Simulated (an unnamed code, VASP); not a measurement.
## B2SbN: VASP beside the unnamed code

```
N B Sb
1.0
     3.15631    0.00000    0.00000
     0.00000    3.15631    0.00000
     0.00000    0.00000    4.60164
N B Sb
1 2 1
Direct
  0.00000 0.00000 0.00000
  0.00000 0.50000 0.82266
  0.50000 0.00000 0.17734
  0.50000 0.50000 0.50000
```

The cell was built by a generator and needn't be a form met in nature.

Alike in both runs: task single point; functional HSE06; k mesh 4 × 4 × 4; occupations fermi-dirac, width 0.02 eV; no spin polarisation.

```csv
,VASP,unnamed code
version,VASP 6.6.1,unnamed code
potentials or method,"VASP PAW PBE potentials, release 64 (N, B, Sb)","plane waves, PAW"
plane-wave cutoff (eV),520,420
valence electrons in the cell,16,26
```

```tsv
	VASP	unnamed code	unnamed code less VASP
pressure (GPa)	-3.0	-2.6	+0.36
largest component of the traceless stress (GPa)	0.87	0.81	-0.062
rms of the force components (eV/Å)	0.041	0.045	+0.0042
```

The functional is the same, so the differences come from potentials, cutoffs and numerics. The two sets of potentials don't hold the same shells in valence. The unnamed code warned: «filled_band_counts_differ_across_k_points».

Caveats: the k mesh is coarse (spacing up to 0.50 Å⁻¹), so the values aren't converged, least of all with exact exchange; the PAW data sets were made with another functional, which shifts forces and pressure a little (VASP). The runs have no spin-orbit coupling, so splittings on Sb are missing.

Time and hardware:

- unnamed code: 16 s of wall time on 4 threads of an Arm Neoverse N1, started by `dft run input.yaml --threads 4 --pin off --max-ram 3686MiB --backend cpu --events-out ev --progress --plain --runs-dir out`.

Each time is that of a single run on a shared host, so it is rough. A time includes anything else that the run computed. The unnamed code was a development build. These times show the scale of the cost.
